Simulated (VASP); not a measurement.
Set up this calculation in VASP 6.6.1, as the native input.

```
Task                   : single point
Functional             : r2SCAN
Potentials or basis    : VASP PAW PBE potentials, release 64 (Cl, Lu, O, As)
Cutoff                 : 520 eV
k mesh                 : 5 × 5 × 2, shifted
Occupations            : methfessel-paxton, width 0.0973 eV
Spin                   : no spin polarisation
Dipole correction      : no
Further INCAR settings : ALGO = Normal; EDIFF = 1e-06; NBANDS = 43
```

LuAs2ClO4:

```xyz
8
Lattice="3.7699 -0.0260 -0.0553 -0.0260 3.7147 -0.0433 -0.1282 -0.1003 8.5228" Properties=species:S:1:pos:R:3 pbc="T T T"
Cl    3.6121    3.5857    4.1203
Lu    3.6199   -0.1155    8.4077
O     1.7396    3.6043    7.1707
O    -0.1022    1.8499    7.2201
O     1.8700    0.0188    1.2729
O     3.7183    1.8182    1.1934
As    1.7592    1.7591    6.0575
As    1.8640    1.7826    2.3367
```

The cell was built by a generator and needn't be a form met in nature.

One way to write it, as run:

POSCAR

```
LuAs2ClO4
1.0
    3.7699352300     -0.0260212500     -0.0553364000
   -0.0260212500      3.7147283600     -0.0432851000
   -0.1281795000     -0.1002649000      8.5227894600
Cl Lu O As
1 1 4 2
Direct
    0.9817540000      0.9855020000      0.4948270000
    0.9939890000      0.0026810000      0.9929600000
    0.4972000000      0.9966910000      0.8496480000
    0.0053750000      0.5209780000      0.8498310000
    0.5013030000      0.0126810000      0.1526740000
    0.9948360000      0.5004480000      0.1490290000
    0.4944310000      0.4963360000      0.7164740000
    0.5073490000      0.4909740000      0.2799620000
```

INCAR.step1

```
SYSTEM = LuAs2ClO4
  PREC = Accurate
  ENCUT = 520
  ISMEAR = 1
  SIGMA = 0.0973
  LREAL = .False.
  LASPH = .True.
  NELM = 100
  NBANDS = 43
  GGA = PE
  ALGO = Normal
  EDIFF = 1E-4
  LWAVE = .True.
  LCHARG = .False.
```

INCAR.step2

```
SYSTEM = LuAs2ClO4
  PREC = Accurate
  ENCUT = 520
  EDIFF = 1E-6
  ISMEAR = 1
  SIGMA = 0.0973
  LREAL = .False.
  LASPH = .True.
  NELM = 100
  ALGO = Normal
  ISIF = 2
  LWAVE = .False.
  LCHARG = .True.
  METAGGA = R2SCAN
  LMIXTAU = .True.
  LELF = .True.
  LVHAR = .True.
  NBANDS = 43
  ISTART = 1
```

KPOINTS

```
Automatic mesh
0
Gamma
  5 5 2
  0.5 0.5 0
```

Potentials or basis: VASP PAW PBE potentials, release 64 (Cl, Lu, O, As).

Command:

```sh
$ cat potpaw_PBE.64/Cl/POTCAR potpaw_PBE.64/Lu/POTCAR potpaw_PBE.64/O/POTCAR potpaw_PBE.64/As/POTCAR > POTCAR
$ cp INCAR.step1 INCAR
$ mpirun -np 1 vasp_std > vasp.out
$ cp INCAR.step2 INCAR
$ mpirun -np 1 vasp_std > vasp.out
```

Results of the run:

```json
{"Pressure": "-9.0 GPa", "Largest force": "3.442 eV/Å", "Band gap on the k mesh": "1.00 eV, indirect (least direct gap 1.68 eV)"}
```

Caveat: the PAW data sets were made with another functional, which shifts forces and pressure a little; spin-orbit coupling is left out, which moves the levels of the heavy elements.

Run time: 6.5 min on 1 thread of Intel(R) Xeon(R) Platinum 8488C (Sapphire Rapids), with other jobs on the host, peak memory 0.31 GiB.
